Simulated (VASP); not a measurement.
# BaO in VASP: single point with PBE

Aim: the single point of BaO with PBE.

Program: VASP 6.6.1. These are calculated values, not measurements. Logs are shortened: lines on timing, memory, paths and dates and some standing lists are left out, and cuts for length are marked.

## Step 1: The cell of the first run

The cell holds a slab with vacuum, 10 atoms: a = 3.917 Å, b = 5.540 Å, c = 25.835 Å, α = 90.00°, β = 90.00°, γ = 90.00°.

## Step 2: Single point, PBE

INCAR reads:

```
  PREC = Accurate
  ENCUT = 520
  EDIFF = 1E-6
  ISMEAR = 0
  SIGMA = 0.01
  LREAL = F
  LASPH = T
  NELM = 80
  ALGO = Normal
  ISIF = 2
  LWAVE = F
  LCHARG = F
  LDIPOL = T
  IDIPOL = 3
  DIPOL = 0.5 0.5 0.500
  GGA = PE
  EFIELD = 0.05
  NBANDS = 51
```

KPOINTS reads:

```
Automatic mesh
0
Gamma
  8 6 1
```

POSCAR reads:

```
BaO
1.0
    3.9173715700      0.0000000000      0.0000000000
    0.0000000000      5.5400000000      0.0000000000
    0.0000000000      0.0000000000     25.8347431355
Ba O
5 5
Direct
    0.5000000000      0.5000000000      0.3498659116
    0.0000000000      0.0000000000      0.4206229671
    0.5000000000      0.5000000000      0.4998448960
    0.0000000000      0.0000000000      0.5793769725
    0.5000000000      0.5000000000      0.6498764480
    0.5000000000      0.0000000000      0.3575965189
    0.0000000000      0.5000000000      0.4160779843
    0.5000000000      0.0000000000      0.5001719457
    0.0000000000      0.5000000000      0.5838715465
    0.5000000000      0.0000000000      0.6426948093
```

Potentials or basis: VASP PAW PBE potentials, release 64 (Ba_sv, O).

On the command line:

```
> cat potpaw_PBE.64/Ba_sv/POTCAR potpaw_PBE.64/O/POTCAR > POTCAR
> mpirun -np 1 vasp_std > vasp.out
```

OUTCAR:

```text
PREC = Accurate
   ENCUT = 520
   EDIFF = 1E-6
   ISMEAR = 0
   LREAL = F
   LASPH = T
   NELM = 80
   ISIF = 2
   GGA = PE

 ion  position               nearest neighbor table
   1  0.500  0.500  0.350-   7 2.60   7 2.60   6 2.78   6 2.78   2 3.85   2 3.85   2 3.85   2 3.85
                             3 3.87
   2  0.000  0.000  0.421-   6 2.55   6 2.55   7 2.77   7 2.77   8 2.84   8 2.84   1 3.85   1 3.85
                             1 3.85   1 3.85   3 3.96   3 3.96   3 3.96   3 3.96   4 4.10
   3  0.500  0.500  0.500-   8 2.77   8 2.77   7 2.92   7 2.92   9 2.92   9 2.92   1 3.87   5 3.88
                             2 3.96   2 3.96   2 3.96   2 3.96   4 3.97   4 3.97   4 3.97   4 3.97
   4  0.000  0.000  0.579-  10 2.55  10 2.55   9 2.77   9 2.77   8 2.83   8 2.83   5 3.85   5 3.85
                             5 3.85   5 3.85   3 3.97   3 3.97   3 3.97   3 3.97   2 4.10
   5  0.500  0.500  0.650-   9 2.60   9 2.60  10 2.78  10 2.78   4 3.85   4 3.85   4 3.85   4 3.85
                             3 3.88
   6  0.500  0.000  0.358-   2 2.55   2 2.55   1 2.78   1 2.78
   7  0.000  0.500  0.416-   1 2.60   1 2.60   2 2.77   2 2.77   3 2.92   3 2.92
   8  0.500  0.000  0.500-   3 2.77   3 2.77   4 2.83   4 2.83   2 2.84   2 2.84
   9  0.000  0.500  0.584-   5 2.60   5 2.60   4 2.77   4 2.77   3 2.92   3 2.92
  10  0.500  0.000  0.643-   4 2.55   4 2.55   5 2.78   5 2.78

  LATTYP: Found a simple orthorhombic cell.
 ALAT       =     3.9173715700
 B/A-ratio  =     1.4142135616
 C/A-ratio  =     6.5949177079

  Lattice vectors:

 A1 = (   3.9173715700,   0.0000000000,   0.0000000000)
 A2 = (   0.0000000000,   5.5400000000,   0.0000000000)
 A3 = (   0.0000000000,   0.0000000000,  25.8347431355)

Analysis of symmetry for initial positions (statically):
=====================================================================
 Subroutine PRICEL returns:
 Original cell was already a primitive cell.

 Routine SETGRP: Setting up the symmetry group for a
 simple orthorhombic supercell.

 Subroutine GETGRP returns: Found  4 space group operations
 (whereof  4 operations were pure point group operations)
 out of a pool of  8 trial point group operations.

The static configuration has the point symmetry C_2v.

Analysis of symmetry for dynamics (positions and initial velocities):
=====================================================================
 An external electric field (EFIELD) may reduce the allowed symmetry operations
 Subroutine PRICEL returns:
 Original cell was already a primitive cell.

 Routine SETGRP: Setting up the symmetry group for a
 simple orthorhombic supercell.

[... 131 lines left out ...]
   EFERMI_NEDOS =   21; number of points for ismear=-14 and -15
   IALGO  =     38    algorithm
   IMIX   =      4    mixing-type and parameters
     AMIX     =   0.40;   BMIX     =  1.00
     AMIX_MAG =   1.60;   BMIX_MAG =  1.00
  volume/ion in A,a.u.               =      56.07       378.36
  Fermi-wavevector in a.u.,A,eV,Ry     =   0.855464  1.616593  9.957006  0.731819
  Thomas-Fermi vector in A             =   1.972218
   LORBIT       =      0    0 simple, 1 ext, 2 COOP (PROOUT), +10 PAW based schemes
   GGA     = PE    functional components
   LHFCALC =     F    Hartree Fock is set to
   AEXX    =    0.0000 exact exchange contribution
   IVDW    =     0    specifies the selected vdW correction
   LEPSILON=     F    determine dielectric tensor
   LRPA    =     F    only Hartree local field effects (RPA)
 non-spin polarized calculation
 Gauss-broadening in eV      SIGMA  =   0.01
  energy-cutoff  :      520.00
  volume of cell :      560.67
 maximum number of plane-waves:     15156
 NGX is ok and might be reduce to    30
   NGX = 15   NGY = 21   NGZ = 97

 number of electron      79.9999996 magnetization

 dipolmoment           0.000000      0.000000      0.065155 electrons x Angstroem

 Free energy of the ion-electron system (eV)
  ---------------------------------------------------
  ext. energy  EPLUGINS =         0.00000000
  ---------------------------------------------------
  free energy    TOTEN  =       -56.81468024 eV

  energy without entropy =      -56.81468024  energy(sigma->0) =      -56.81468024

 E-fermi :  -0.5869     XC(G=0):  -4.2214

 val. band max:       -0.7090528447   @ k =   0.5000   0.0000   0.0000
 cond. band min:       0.6150319985   @ k =   0.0000   0.0000   0.0000
 fundamental gap:      1.3240848432
 Fermi energy:        -0.5869290635

 k-point     1 :       0.0000    0.0000    0.0000
  band No.  band energies     occupation
      1     -27.9088      2.00000
      2     -27.8956      2.00000
      3     -27.7842      2.00000
      4     -26.2139      2.00000
      5     -26.1905      2.00000
      6     -17.3104      2.00000
[... 1069 lines left out ...]
     50       4.0268      0.00000
     51       4.0495      0.00000

------------------------ aborting loop because EDIFF is reached ----------------------------------------

 vacuum level on the upper side and lower side of the slab       (xc-potential included)        -0.505         0.231

  FORCE on cell =-STRESS in cart. coord.  units (eV):
  Direction    XX          YY          ZZ          XY          YZ          ZX
  --------------------------------------------------------------------------------------
  -------------------------------------------------------------------------------------
  Total        6.3595048     -4.3933401      2.0432682      0.0000000      0.0000000      0.0000000
  in kB       18.1729403    -12.5544220      5.8388493      0.0000000      0.0000000      0.0000000
  external PRESSURE =       3.8191225 kB  Pullay stress =       0.0000000 kB

 VOLUME and BASIS-vectors are now :
 -----------------------------------------------------------------------------
  energy-cutoff  :      520.00
  volume of cell :      560.67
      direct lattice vectors                 reciprocal lattice vectors
     3.917371570  0.000000000  0.000000000     0.255273206  0.000000000  0.000000000
     0.000000000  5.540000000  0.000000000     0.000000000  0.180505415  0.000000000
     0.000000000  0.000000000 25.834743135     0.000000000  0.000000000  0.038707565

 POSITION                                       TOTAL-FORCE (eV/Angst)
 -----------------------------------------------------------------------------------
      1.95869      2.77000      9.03870         0.000000      0.000000     -0.222376
      0.00000      0.00000     10.86669         0.000000      0.000000      0.128994
      1.95869      2.77000     12.91336         0.000000      0.000000      0.000726
      0.00000      0.00000     14.96806         0.000000      0.000000     -0.123840
      1.95869      2.77000     16.78939         0.000000      0.000000      0.224494
      1.95869      0.00000      9.23841         0.000000      0.000000     -0.197675
      0.00000      2.77000     10.74927         0.000000      0.000000      0.113537
      1.95869      0.00000     12.92181         0.000000      0.000000     -0.000780
      0.00000      2.77000     15.08417         0.000000      0.000000     -0.117964
      1.95869      0.00000     16.60386         0.000000      0.000000      0.194884
 -----------------------------------------------------------------------------------
    total drift:                                0.000000     -0.000000      0.000088

  FREE ENERGIE OF THE ION-ELECTRON SYSTEM (eV)
  ---------------------------------------------------
  free  energy   TOTEN  =       -56.8146802352 eV

  energy  without entropy=      -56.8146802352  energy(sigma->0) =      -56.81468024

 vacuum level on the upper side and lower side of the slab         1.399         2.124
```

Run time: 25 min. Hardware: 1 thread of Intel Xeon Platinum 8259CL at 2.50GHz (Skylake/Cascade Lake), shared host; peak memory 0.78 GiB.

Results:

| Property | Result |
| --- | --- |
| Free energy | -56.8147 eV |
| Largest force | 0.224 eV/Å |
| Band gap on the k mesh | 1.32 eV (least direct gap 1.37 eV) |

Forces on the atoms (eV/Å):
```
Ba   0.000  0.000 -0.222
Ba   0.000  0.000  0.129
Ba   0.000  0.000  0.001
Ba   0.000  0.000 -0.124
Ba   0.000  0.000  0.224
O    0.000  0.000 -0.198
O    0.000  0.000  0.114
O    0.000  0.000 -0.001
O    0.000  0.000 -0.118
O    0.000  0.000  0.195
```

Caveat: spin-orbit coupling is left out, which moves the levels of the heavy elements.
